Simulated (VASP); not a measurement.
Output of a VASP run:

File OSZICAR:
```
       N       E                     dE             d eps       ncg     rms          rms(c)
DAV:   1     0.368546488397E+03    0.36855E+03   -0.20826E+04  1900   0.269E+03
DAV:   2     0.304623248880E+02   -0.33808E+03   -0.32828E+03  1820   0.440E+02
DAV:   3    -0.394579583423E+01   -0.34408E+02   -0.32717E+02  2356   0.179E+02
DAV:   4    -0.513194017767E+01   -0.11861E+01   -0.11492E+01  2496   0.347E+01
DAV:   5    -0.515827032796E+01   -0.26330E-01   -0.26300E-01  2582   0.333E+00    0.135E+01
DAV:   6    -0.386820166474E+01    0.12901E+01   -0.22174E+01  2114   0.104E+02    0.668E+00
DAV:   7    -0.298520152985E+01    0.88300E+00   -0.55822E+00  2216   0.764E+01    0.423E+00
DAV:   8    -0.297253477921E+01    0.12667E-01   -0.34023E-01  2630   0.765E+00    0.283E+00
DAV:   9    -0.297538423128E+01   -0.28495E-02   -0.23663E-01  2814   0.118E+01    0.179E+00
DAV:  10    -0.295060091331E+01    0.24783E-01   -0.11930E-01  2968   0.943E+00    0.153E-01
DAV:  11    -0.295142417663E+01   -0.82326E-03   -0.11619E-02  2604   0.129E+00    0.176E-01
DAV:  12    -0.295131498802E+01    0.10919E-03   -0.26089E-04  2710   0.189E-01    0.689E-02
DAV:  13    -0.295127883265E+01    0.36155E-04   -0.15470E-04  2572   0.125E-01    0.146E-02
DAV:  14    -0.295127878824E+01    0.44403E-07   -0.13356E-05  2296   0.370E-02    0.690E-03
DAV:  15    -0.295127885202E+01   -0.63776E-07   -0.43528E-07  1688   0.111E-02
   1 F= -.29512789E+01 E0= -.29512540E+01  d E =-.744635E-04
```

OUTCAR:
```
------------------------ aborting loop because EDIFF is reached ----------------------------------------
  FORCE on cell =-STRESS in cart. coord.  units (eV):
  Direction    XX          YY          ZZ          XY          YZ          ZX
  --------------------------------------------------------------------------------------
  Total       -1.2470145     -1.2470145     -1.2470145     -0.0000000     -0.0000000      0.0000000
  in kB      -35.8784292    -35.8784292    -35.8784292     -0.0000000     -0.0000000      0.0000000
  external PRESSURE =     -35.8784292 kB  Pullay stress =       0.0000000 kB
  volume of cell :       55.69
      direct lattice vectors                 reciprocal lattice vectors
     3.818706027  0.000000000  0.000000000     0.261868809  0.000000000  0.000000000
     0.000000000  3.818706027  0.000000000     0.000000000  0.261868809  0.000000000
     0.000000000  0.000000000  3.818706027     0.000000000  0.000000000  0.261868809
  FREE ENERGIE OF THE ION-ELECTRON SYSTEM (eV)
  ---------------------------------------------------
  free  energy   TOTEN  =        -2.9512788520 eV

  energy  without entropy=       -2.9512043885  energy(sigma->0) =       -2.95125403
```
(Selected blocks of OUTCAR.)

POSCAR:
```
Cu3Au
1
    3.8187060274     0.0000000000     0.0000000000
    0.0000000000     3.8187060274     0.0000000000
    0.0000000000     0.0000000000     3.8187060274
Cu Au
3 1
Direct
  0.0000000000   0.5000000000   0.5000000000
  0.5000000000   0.0000000000   0.5000000000
  0.5000000000   0.5000000000   0.0000000000
  0.0000000000   0.0000000000   0.0000000000
```

Question: Reconstruct the remaining input files.

Answer: Several could match; the one computed here: the input of the run itself, optB88-vdW, plane waves, VASP's PBE PAW potentials (set 64).

**KPOINTS**
```
Automatic mesh
0
Gamma
8 8 8
0 0 0
```

**INCAR**
```
SYSTEM=Cu3Au
PREC=Accurate; ENCUT=520; LREAL=.FALSE.
LASPH=.TRUE.
EDIFF=1E-7; NELM=100; ALGO=Normal
LMAXMIX=6
ISMEAR=1; SIGMA=0.1
GGA=BO; LUSE_VDW=.TRUE.; AGGAC=0.0
PARAM1=0.1833333333; PARAM2=0.22
ISIF=2
LWAVE=.FALSE.; LCHARG=.FALSE.
```

POTCAR, in this order: Cu Au (PBE.64 set). Program: vasp_std.

The compound is Cu3Au in the L1_2 structure. This cell is one point of a volume scan, at 1.03 of the reference volume.
